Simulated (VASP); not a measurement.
Output of a VASP run:

### OSZICAR
```
       N       E                     dE             d eps       ncg     rms          rms(c)
DAV:   1     0.156780020176E+03    0.15678E+03   -0.95872E+03  2490   0.915E+02
DAV:   2     0.184354201731E+01   -0.15494E+03   -0.15201E+03  2702   0.248E+02
DAV:   3    -0.132953801216E+02   -0.15139E+02   -0.15070E+02  2641   0.929E+01
DAV:   4    -0.136467063276E+02   -0.35133E+00   -0.35117E+00  3121   0.161E+01
DAV:   5    -0.136536431397E+02   -0.69368E-02   -0.69365E-02  3211   0.192E+00    0.904E+00
DAV:   6    -0.131564665609E+02    0.49718E+00   -0.12037E+00  3132   0.123E+01    0.653E+00
DAV:   7    -0.131356927451E+02    0.20774E-01   -0.51617E-01  2856   0.515E+00    0.921E-01
DAV:   8    -0.131217876236E+02    0.13905E-01   -0.85722E-02  2916   0.310E+00    0.704E-01
DAV:   9    -0.131222222299E+02   -0.43461E-03   -0.46320E-03  2860   0.464E-01    0.175E-01
DAV:  10    -0.131222356057E+02   -0.13376E-04   -0.58663E-04  3211   0.278E-01    0.103E-01
DAV:  11    -0.131222849038E+02   -0.49298E-04   -0.12960E-04  2730   0.761E-02    0.337E-02
DAV:  12    -0.131223075856E+02   -0.22682E-04   -0.11628E-05  3123   0.295E-02    0.209E-02
DAV:  13    -0.131223538993E+02   -0.46314E-04   -0.14372E-05  2316   0.274E-02    0.105E-02
DAV:  14    -0.131223752280E+02   -0.21329E-04   -0.21523E-06  2436   0.881E-03    0.678E-03
DAV:  15    -0.131224283047E+02   -0.53077E-04   -0.10946E-05  2369   0.171E-02    0.795E-03
DAV:  16    -0.131224315287E+02   -0.32241E-05   -0.67877E-07  2419   0.647E-03    0.569E-03
DAV:  17    -0.131224463048E+02   -0.14776E-04   -0.56080E-07  2165   0.493E-03    0.251E-03
DAV:  18    -0.131224539733E+02   -0.76685E-05   -0.10801E-07  2146   0.181E-03    0.188E-03
DAV:  19    -0.131224585788E+02   -0.46055E-05   -0.66005E-08  1984   0.121E-03    0.136E-03
DAV:  20    -0.131224608064E+02   -0.22277E-05   -0.56056E-08  2028   0.132E-03    0.837E-04
DAV:  21    -0.131224611384E+02   -0.33201E-06   -0.62287E-09  1854   0.597E-04
   1 F= -.13122461E+02 E0= -.13122461E+02  d E =-.153608E-07
```

OUTCAR:
```
------------------------ aborting loop because EDIFF is reached ----------------------------------------
  FORCE on cell =-STRESS in cart. coord.  units (eV):
  Direction    XX          YY          ZZ          XY          YZ          ZX
  --------------------------------------------------------------------------------------
  Total        2.0299269      2.1652782      1.2220597     -0.0412022      0.5361020      0.3538163
  in kB       17.0014172     18.1350360     10.2352193     -0.3450843      4.4900601      2.9633471
  external PRESSURE =      15.1238908 kB  Pullay stress =       0.0000000 kB
  volume of cell :      191.30
      direct lattice vectors                 reciprocal lattice vectors
     3.611423000  0.000000000  0.000000000     0.276899161  0.159867853  0.000000000
    -1.805712000  3.127584000  0.000000000     0.000000000  0.319735617  0.000000000
     0.000000000  0.000000000 16.936299000     0.000000000  0.000000000  0.059044777
  FREE ENERGIE OF THE ION-ELECTRON SYSTEM (eV)
  ---------------------------------------------------
  free  energy   TOTEN  =       -13.1224611384 eV

  energy  without entropy=      -13.1224611231  energy(sigma->0) =      -13.12246113
```
(Selected blocks of OUTCAR.)

POSCAR:
```
SnS2
1
    3.6114230000     0.0000000000     0.0000000000
   -1.8057120000     3.1275840000     0.0000000000
    0.0000000000     0.0000000000    16.9362990000
Sn S
1 2
Direct
 -0.0157250000  -0.0042220000   0.5002920000
  0.3258740000   0.6547890000   0.5867940000
  0.6898510000   0.3494340000   0.4129150000
```

Q: Write an INCAR and KPOINTS that could have produced this output.

A: This is not unique; one that fits is the input of the run itself, PBE GGA, plane waves, VASP's PBE PAW potentials (set 64).

**INCAR**
```
SYSTEM = SnS2
PREC = Accurate; ENCUT = 300; LREAL = F
LASPH = T
EDIFF = 1E-6; NELM = 100; ALGO = Normal
LMAXMIX = 4
ISMEAR = -1; SIGMA = 0.05
GGA = PE
ISIF = 2
LWAVE = F; LCHARG = F
```

**KPOINTS**
```
Automatic mesh
0
Gamma
11 11 1
0 0 0
```

POTCAR, in this order: Sn_d S (PBE.64 set). Program: vasp_std.

At this cut-off the stress carries a Pulay error, which pulls relaxed volumes low. The cell holds a wide vacuum, so values per volume refer to the whole cell.

The cell is a sheet with vacuum, built from a generated structure.
